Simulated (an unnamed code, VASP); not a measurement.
# Ti: VASP beside the unnamed code, part 2 of 2

Wanted: the spread between two codes on one cell, functional and k mesh. Of the first pair: The structure shown is the start of the unnamed-code relaxation below; VASP solves that cell, so the two are compared at the walk's first step.

VASP 6.6.1 and the unnamed code.

So far: Starting point; the unnamed code: relaxation, PBEsol; VASP: single point, PBEsol, start cell, pair 1.

### 3. VASP: single point, PBEsol, start cell, pair 1 (continued)

Level of this step: PBEsol; plane waves and PAW (Ti_sv) (VASP).

Numbers of over 12 decimals in the logs are rounded to 6 here.

OUTCAR, selected parts (step 3):

```text
ion  position               nearest neighbor table
   1  0.000  0.000  0.700-   2 2.88   2 2.88   2 2.88
   2  0.667  0.667  0.600-   3 2.88   3 2.88   3 2.88   1 2.88   1 2.88   1 2.88
   3  0.000  0.000  0.500-   2 2.88   4 2.88   2 2.88   4 2.88   2 2.88   4 2.88
   4  0.667  0.667  0.400-   3 2.88   3 2.88   3 2.88   5 2.88   5 2.88   5 2.88
   5  0.000  0.000  0.300-   4 2.88   4 2.88   4 2.88

  LATTYP: Found a hexagonal cell.
 ALAT       =     2.9400000000
 C/A-ratio  =     7.9251700681

 Subroutine GETGRP returns: Found 12 space group operations
 (whereof 12 operations were pure point group operations)

The static configuration has the point symmetry D_3h.

 Found     37 irreducible k-points:

   k-points           NKPTS =     37   k-points in BZ     NKDIM =     37   number of bands    NBANDS=     37

   dimension x,y,z NGX =    20 NGY =   20 NGZ =  160
   dimension x,y,z NGXF=    40 NGYF=   40 NGZF=  320

   ENCUT  =  400.0 eV  29.40 Ry    5.42 a.u.   4.79  4.79 38.00*2*pi/ulx,y,z

   NELECT =      60.0000    total number of electrons

 k-points in reciprocal lattice and weights: Automatic mesh
   0.00000000  0.00000000  0.00000000       0.003
   0.05555556 -0.00000000  0.00000000       0.019
   0.11111111 -0.00000000  0.00000000       0.019
   0.16666667  0.00000000  0.00000000       0.019
   0.22222222 -0.00000000  0.00000000       0.019
   0.27777778  0.00000000  0.00000000       0.019
   0.33333333 -0.00000000  0.00000000       0.019
   0.38888889 -0.00000000  0.00000000       0.019
   0.44444444 -0.00000000  0.00000000       0.019
[...]
-0.38888889  0.27777778  0.00000000       0.037
  -0.33333333  0.33333333  0.00000000       0.006

 average (electrostatic) potential at core
       1 -78.7367       2 -78.5398       3 -78.5116       4 -78.5398       5 -78.7367

 E-fermi :   1.9601

 k-point     1 :       0.0000    0.0000    0.0000
  band No.  band energies     occupation
    ...
     23      -2.2686      2.00000
     24      -1.3414      2.00000
     25      -0.8010      2.00000
     26       1.8270      1.86938
     27       1.9076      1.48179
     28       2.2393      0.00749
     29       2.3782      0.00047
     30       2.6220      0.00000
     31       2.6291      0.00000
     32       2.6291      0.00000
    ...

 k-point     2 :       0.0556   -0.0000    0.0000
  band No.  band energies     occupation
    ...
     23      -2.1892      2.00000
     24      -1.2634      2.00000
     25      -0.7273      2.00000
     26       1.7975      1.92540
     27       1.9154      1.41921
     28       2.1319      0.06236
     29       2.3496      0.00083
     30       2.4888      0.00005
     31       2.5575      0.00001
     32       2.5822      0.00001
    ...

 k-point     3 :       0.1111   -0.0000    0.0000
  band No.  band energies     occupation
    ...
     24      -1.0379      2.00000
     25      -0.5170      2.00000
     26       1.6788      1.99282
     27       1.8724      1.70480
     28       1.9353      1.24316
     29       2.1489      0.04478
     30       2.3230      0.00141
     31       2.3639      0.00062
     32       2.4529      0.00010
     33       2.5535      0.00001
    ...

  Total       -4.4383378     -4.4383378     -4.5512185      0.0000000     -0.0000000      0.0000000
  in kB      -40.7708460    -40.7708460    -41.8077754      0.0000000     -0.0000000      0.0000000
  external PRESSURE =     -41.1164891 kB  Pullay stress =       0.0000000 kB

  energy-cutoff  :      400.00
  volume of cell :      174.41
      direct lattice vectors                 reciprocal lattice vectors
     2.940000000  0.000000000  0.000000000     0.340136054 -0.196377643  0.000000000
     1.470000000  2.546114687  0.000000000     0.000000000  0.392755285  0.000000000
     0.000000000  0.000000000 23.300000000     0.000000000  0.000000000  0.042918455

 POSITION                                       TOTAL-FORCE (eV/Angst)
 -----------------------------------------------------------------------------------
      0.00000      0.00000     16.30000         0.000000      0.000000     -0.769272
      2.94000      1.69741     13.97500         0.000000      0.000000      0.650370
      0.00000      0.00000     11.65000        -0.000000     -0.000000      0.000000
      2.94000      1.69741      9.32500        -0.000000      0.000000     -0.650370
      0.00000      0.00000      7.00000         0.000000      0.000000      0.769272
 -----------------------------------------------------------------------------------
    total drift:                               -0.000001     -0.000001      0.000000

  FREE ENERGIE OF THE ION-ELECTRON SYSTEM (eV)
  ---------------------------------------------------
  free  energy   TOTEN  =       -39.5106882983 eV

  energy  without entropy=      -39.4298659876  energy(sigma->0) =      -39.47027714

 total charge
# of ion       s       p       d       tot
------------------------------------------
    1        2.249   6.063   1.883  10.194
    2        2.246   6.122   1.876  10.244
    3        2.249   6.120   1.885  10.255
    4        2.246   6.122   1.876  10.244
    5        2.249   6.063   1.883  10.194
--------------------------------------------------
tot         11.239  30.490   9.403  51.131

[... 3 further parts left out ...]
```

### 4. Comparison

Known differences besides the potentials themselves: the cutoff is 420 eV in the unnamed code and 400 eV in VASP; the unnamed code makes its cores anew for this functional, VASP keeps those of its PBE data sets. Total energies have different zeros and are not compared.

Forces (eV/Å; atoms numbered as in POSCAR):

| atom | unnamed code x, y, z | VASP x, y, z |
| --- | --- | --- |
| Ti1 | 0.000, 0.000, -0.762 | 0.000, 0.000, -0.769 |
| Ti2 | 0.000, 0.000, 0.649 | 0.000, 0.000, 0.650 |
| Ti3 | 0.000, 0.000, 0.000 | 0.000, 0.000, 0.000 |
| Ti4 | 0.000, 0.000, -0.649 | 0.000, 0.000, -0.650 |
| Ti5 | 0.000, 0.000, 0.762 | 0.000, 0.000, 0.769 |

The forces differ by 2.6 meV/Å r.m.s., which is 0.7 % of the r.m.s. force of 0.368 eV/Å (both taken over all components). Where the cell holds vacuum, a pressure given here is an average over it and none of the material.

### 5. The unnamed code: relaxation, PBEsol

This run makes the geometry at which the two programs are then compared.

The structure compared here is the end of the unnamed-code relaxation.

This is the run of step 2 again, met here at its other cell.

### 6. VASP: single point, PBEsol, relaxed atoms in a fixed cell, pair 2

The same cell, functional, mesh and smearing now go to VASP, with its own data sets.

Input file INCAR:

```
SYSTEM = Ti
PREC = Accurate
ENCUT = 400
EDIFF = 1E-06
NELM = 120
ISMEAR = -1
SIGMA = 0.05
LREAL = .FALSE.
ALGO = Normal
GGA = PS
NBANDS = 37
LASPH = .TRUE.
LORBIT = 11
LWAVE = .FALSE.
LCHARG = .FALSE.
ISIF = 2
GGA_COMPAT = .FALSE.
KPAR = 2
```

Input file POSCAR:

```
Ti
1.0
    2.9400000000      0.0000000000      0.0000000000
    1.4700000000      2.5461146871      0.0000000000
    0.0000000000      0.0000000000     23.3000000000
Ti
5
Direct
    0.0000000000      0.0000000000      0.6901865173
    0.6666666667      0.6666666667      0.5994588097
    0.0000000000      0.0000000000      0.5000000000
    0.6666666667      0.6666666667      0.4005411903
    0.0000000000      0.0000000000      0.3098134827
```

Input file KPOINTS:

```
Automatic mesh
0
Gamma
18 18 1
0 0 0
```

PAW data sets: Ti_sv (PBE family, release 64).

Command:

```
mpirun -np 2 vasp_std
```

The log of the run:

```text
[banner, memory and clock lines left out]
running    2 mpi-ranks, on    1 nodes
[...]
[... a notice as in an earlier step ...]

 LDA part: xc-table for (Slater+PW92), standard interpolation
 POSCAR, INCAR and KPOINTS ok, starting setup
[...]
entering main loop
       N       E                     dE             d eps       ncg     rms          rms(c)
DAV:   1     0.702311669198E+03    0.70231E+03   -0.29958E+04  3026   0.150E+03
DAV:   2     0.559493948720E+02   -0.64636E+03   -0.63543E+03  2851   0.504E+02
DAV:   3    -0.294871641764E+02   -0.85437E+02   -0.83485E+02  4676   0.160E+02
DAV:   4    -0.456594910738E+02   -0.16172E+02   -0.16031E+02  4140   0.561E+01
[...]
DAV:  27    -0.397024192109E+02   -0.14135E-04   -0.26219E-06  1890   0.141E-02    0.309E-03
DAV:  28    -0.397024213845E+02   -0.21736E-05   -0.12450E-06  1959   0.782E-03    0.366E-03
DAV:  29    -0.397024218281E+02   -0.44355E-06   -0.53443E-07  1556   0.643E-03
   1 F= -.39702422E+02 E0= -.39674595E+02  d E =-.556528E-01
```

From OUTCAR (step 6):

```text
  Total       -2.7569536     -2.7569536     -0.5262353     -0.0000000      0.0000000      0.0000000
  in kB      -25.3255465    -25.3255465     -4.8340296     -0.0000000      0.0000000      0.0000000
  external PRESSURE =     -18.4950409 kB  Pullay stress =       0.0000000 kB

 POSITION                                       TOTAL-FORCE (eV/Angst)
 -----------------------------------------------------------------------------------
      0.00000      0.00000     16.08135        -0.000000      0.000000     -0.006490
      2.94000      1.69741     13.96739         0.000000      0.000000      0.005693
      0.00000      0.00000     11.65000        -0.000000      0.000000      0.000000
      2.94000      1.69741      9.33261         0.000000     -0.000000     -0.005693
      0.00000      0.00000      7.21865        -0.000000      0.000000      0.006490
 -----------------------------------------------------------------------------------
    total drift:                               -0.000001     -0.000001      0.000000

  FREE ENERGIE OF THE ION-ELECTRON SYSTEM (eV)
  ---------------------------------------------------
  free  energy   TOTEN  =       -39.7024218281 eV

  energy  without entropy=      -39.6467689836  energy(sigma->0) =      -39.67459541

[... 2 parts as in an earlier step ...]

[... 1 further part left out ...]
[key lines of the parts left out:]
E-fermi :   1.9433
```

### 7. Side by side

The largest component of a force difference here is 10 meV/Å. Where the cell holds vacuum, a pressure given here is an average over it and none of the material.

### 8. Outcome

```json
{
  "r.m.s. force difference (single point, PBEsol, start cell, pair 1)": "0.70 % of the r.m.s. force",
  "r.m.s. force difference (single point, PBEsol, relaxed atoms in a fixed cell, pair 2)": "3.8 meV/Å"
}
```

The r.m.s. force difference is 3.8 meV/Å (single point, PBEsol, relaxed atoms in a fixed cell, pair 2), within the 12 meV/Å picked in this series as the mark of a large difference. How closely two codes agree says nothing of how well the functional describes the real material.

[Lines on the potential files, build, host, timing and source positions are cut from VASP's logs without a mark.]

[Logs are printed without paths, hosts, clocks, repeated set-up lines and the standing remarks that a program may print on its own settings, such as how far it seeks lower states.]

[Hosts, paths, dates, database ids (printed as entryN), source tags and the programs' standing remarks are cut or masked in the printed files.]

[VASP runs that did not converge can be left out without a line of their own.]
